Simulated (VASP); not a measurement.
These are LDA (Ceperley-Alder, Perdew-Zunger), VASP's LDA PAW potentials (set 64) (plane waves; VASP 6.6.1) values and carry that method's errors.

The input files of a VASP run:

**KPOINTS**
```
kpoints
0
Gamma
  7 7 7
0 0 0
```

INCAR:
```
EDIFFG  =  -0.02   # ionic stop
ISIF  =  3
LREAL  =  .FALSE.   # projection in real space or not
SIGMA  =  0.05   # width (eV)
LWAVE  =  .FALSE.
NSW  =  40
ENCUT  =  620   # plane-wave cut-off (eV)
ALGO  =  Normal   # blocked Davidson
EDIFF  =  1E-6
NELM  =  100   # most electronic steps
LMAXMIX  =  4
ISMEAR  =  0
LASPH  =  .TRUE.   # aspherical one-centre terms
PSTRESS  =  200   # kbar
LCHARG  =  .FALSE.
IBRION  =  2
PREC  =  Accurate
SYSTEM  =  PbF2
```

### POSCAR
```
PbF2
1.0
  0.0000000000   2.7593898925   2.7593898925
  2.7593898925   0.0000000000   2.7593898925
  2.7593898925   2.7593898925   0.0000000000
Pb F
1 2
Cartesian
  0.0000000000   0.0000000000   0.0000000000
  1.3796949463   1.3796949463   1.3796949463
  4.1390848388   4.1390848388   4.1390848388
```

POTCAR, in this order: Pb_d F (LDA.64 set). Program: vasp_std.

Output

File OSZICAR:
```
       N       E                     dE             d eps       ncg     rms          rms(c)
DAV:   1     0.326403793328E+03    0.32640E+03   -0.16871E+04   720   0.214E+03
DAV:   2     0.165205742083E+02   -0.30988E+03   -0.29936E+03   754   0.505E+02
DAV:   3    -0.159884733638E+02   -0.32509E+02   -0.32065E+02   840   0.175E+02
DAV:   4    -0.170703902771E+02   -0.10819E+01   -0.10803E+01   798   0.312E+01
DAV:   5    -0.170975664891E+02   -0.27176E-01   -0.27175E-01   808   0.529E+00    0.728E+00
DAV:   6    -0.156035104272E+02    0.14941E+01   -0.76414E+00   992   0.274E+01    0.217E+00
DAV:   7    -0.155863637369E+02    0.17147E-01   -0.28823E-01   750   0.445E+00    0.128E+00
DAV:   8    -0.155681434949E+02    0.18220E-01   -0.70502E-02   872   0.370E+00    0.450E-01
DAV:   9    -0.155653390506E+02    0.28044E-02   -0.11409E-02   920   0.124E+00    0.103E-01
DAV:  10    -0.155654846898E+02   -0.14564E-03   -0.11101E-03   742   0.422E-01    0.298E-02
DAV:  11    -0.155654866168E+02   -0.19269E-05   -0.45431E-05   766   0.101E-01    0.197E-02
DAV:  12    -0.155654795825E+02    0.70343E-05   -0.51773E-05   934   0.102E-01    0.333E-03
DAV:  13    -0.155654796006E+02   -0.18086E-07   -0.34831E-06   714   0.233E-02
   1 F= -.10319959E+02 E0= -.10319959E+02  d E =-.103200E+02
```

File OUTCAR:
```
------------------------ aborting loop because EDIFF is reached ----------------------------------------
  FORCE on cell =-STRESS in cart. coord.  units (eV):
  Direction    XX          YY          ZZ          XY          YZ          ZX
  --------------------------------------------------------------------------------------
  Total        5.2069758      5.2069758      5.2069758      0.0000000      0.0000000     -0.0000000
  in kB      198.5303620    198.5303620    198.5303620      0.0000000      0.0000000     -0.0000000
  external PRESSURE =      -1.4696380 kB  Pullay stress =     200.0000000 kB
  volume of cell :       42.02
      direct lattice vectors                 reciprocal lattice vectors
     0.000000000  2.759389893  2.759389893    -0.181199475  0.181199475  0.181199475
     2.759389893  0.000000000  2.759389893     0.181199475 -0.181199475  0.181199475
     2.759389893  2.759389893  0.000000000     0.181199475  0.181199475 -0.181199475
 POSITION                                       TOTAL-FORCE (eV/Angst)
 -----------------------------------------------------------------------------------
      0.00000      0.00000      0.00000        -0.000000     -0.000000     -0.000000
      1.37969      1.37969      1.37969         0.000000      0.000000     -0.000000
      4.13908      4.13908      4.13908        -0.000000     -0.000000      0.000000
 -----------------------------------------------------------------------------------
    total drift:                                0.000000     -0.000000      0.000000
  FREE ENERGIE OF THE ION-ELECTRON SYSTEM (eV)
  ---------------------------------------------------
  free  energy   TOTEN  =       -15.5654796006 eV

  energy  without entropy=      -15.5654796006  energy(sigma->0) =      -15.56547960
  enthalpy is  TOTEN    =       -10.3199587650 eV   P V=        5.2455208356

 reached required accuracy - stopping structural energy minimisation
```
(Selected blocks of OUTCAR.)

The compound is PbF2 in the fluorite structure, the β form. It was relaxed first under an external pressure of 20 GPa.
